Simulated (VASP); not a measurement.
VASP runs on HfO2 (space group Fm-3m) share one base input (PBE GGA, plane waves, VASP's PBE PAW potentials (set 64)) and change the settings named in each case.

File POSCAR:
```
HfO2
1
    0.0000000000     2.4725520000     2.4725520000
    2.4725520000     0.0000000000     2.4725520000
    2.4725520000     2.4725520000     0.0000000000
Hf O
1 2
Direct
  0.0000000000   0.0000000000   0.0000000000
  0.7500000000   0.7500000000   0.7500000000
  0.2500000000   0.2500000000   0.2500000000
```

**INCAR**
```
! general
SYSTEM =HfO2
PREC   =Accurate
ENCUT  =400
LREAL  =.False.
LASPH  =.True.

! electronic loop
EDIFF  =1E-6
NELM   =100
ALGO   =Normal
LMAXMIX=6

! smearing
ISMEAR =0
SIGMA  =0.01

! functional
GGA    =PE

! ions
ISIF   =2

! output
LWAVE  =.False.
LCHARG =.False.
```

File KPOINTS:
```
Automatic
0
Gamma
  12 12 12
```

POTCAR, in this order: Hf_pv O (PBE.64 set). Program: vasp_std.

```
change                                                                                                                          E(σ→0) (eV/atom)  pressure (GPa)  gap on the mesh (eV)
------------------------------------------------------------------------------------------------------------------------------  ----------------  --------------  --------------------
base run                                                                                                                                -10.0405           15.99                  4.00
GGA removed, POTCAR Hf_pv O (LDA.64 set)                                                                                                -11.0310            0.32                  3.79
GGA_COMPAT = .FALSE., LNONCOLLINEAR = .TRUE., LSORBIT = .TRUE., MAGMOM = 0.0 0.0 0.0 0.0 0.0 0.0 0.0 0.0 0.0, program vasp_ncl          -10.2470      (withheld)            (withheld)
KPOINTS 2×2×2 Γ-centred mesh                                                                                                             -9.8500           22.03                  3.79
LDAU = .TRUE., LDAUJ = 0 0, LDAUL = 2 -1, LDAUTYPE = 2, LDAUU = 4.0 0                                                                    -9.2344           29.88                  4.48
```

**Question.** What belongs in the gaps?

**Answer.** 
- GGA_COMPAT = .FALSE., LNONCOLLINEAR = .TRUE., LSORBIT = .TRUE., MAGMOM = 0.0 0.0 0.0 0.0 0.0 0.0 0.0 0.0 0.0, program vasp_ncl, pressure (GPa): 16.12
- GGA_COMPAT = .FALSE., LNONCOLLINEAR = .TRUE., LSORBIT = .TRUE., MAGMOM = 0.0 0.0 0.0 0.0 0.0 0.0 0.0 0.0 0.0, program vasp_ncl, gap on the mesh (eV): 3.98

Energies of different potentials or functionals have different zeros.  Unless said otherwise, spin-orbit coupling is left out, though it shifts the bands of the heavy elements here. At 400 eV the pressure can carry a Pulay error.

Left out are runs that ran out of time, are held back, or changed the cell or the kind of run, fixed moments of cells without a moment, rows past the twelfth, gaps on odd meshes, pressures of charged cells and columns that move by less than the noise.

The structure comes from a computed database's HfO2 entry; how it stands against other phases isn't given here. The cell was not relaxed at this level, its lattice was scaled by up to 2.5 %.
